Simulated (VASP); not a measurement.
MgSe (space group P6_3mc): the band gap from VASP (plane waves, PAW) at several levels of theory. Gaps are without spin-orbit coupling. Each level names its cell: its own relaxed one, PBE's, or the starting one. A gap is the smallest over the k-mesh and a band path; hybrids may have named points in place of the path, and GW has the mesh alone.  mBJ is a potential without an energy functional, so only the levels count.

```tsv
level	band gap (eV)
LDA (own cell)	2.59
PBEsol (own cell)	2.53
r2SCAN (own cell)	3.36
mBJ (TB09) (PBE cell)	3.95
```

The cell of the LDA (own cell) run:

```xyz
4
Lattice="4.1668 0.0000 0.0000 -2.0834 3.6086 0.0000 0.0000 0.0000 6.7188" Properties=species:S:1:pos:R:3 pbc="T T T"
Mg     2.0834     1.2029     3.3477
Mg     0.0000     2.4057     6.7071
Se     2.0834     1.2029     5.8907
Se     0.0000     2.4057     2.5313
```

Only levels that ran to the end are used. Left out are those held back, those with too coarse a band path, GW runs whose mesh misses a band edge, hybrids' fits of cells that aren't cubic and levels without matching references; a question may draw on a part of the rest.

The structure comes from a computed database's MgSe entry (P6_3mc); how it stands against other phases isn't given here.
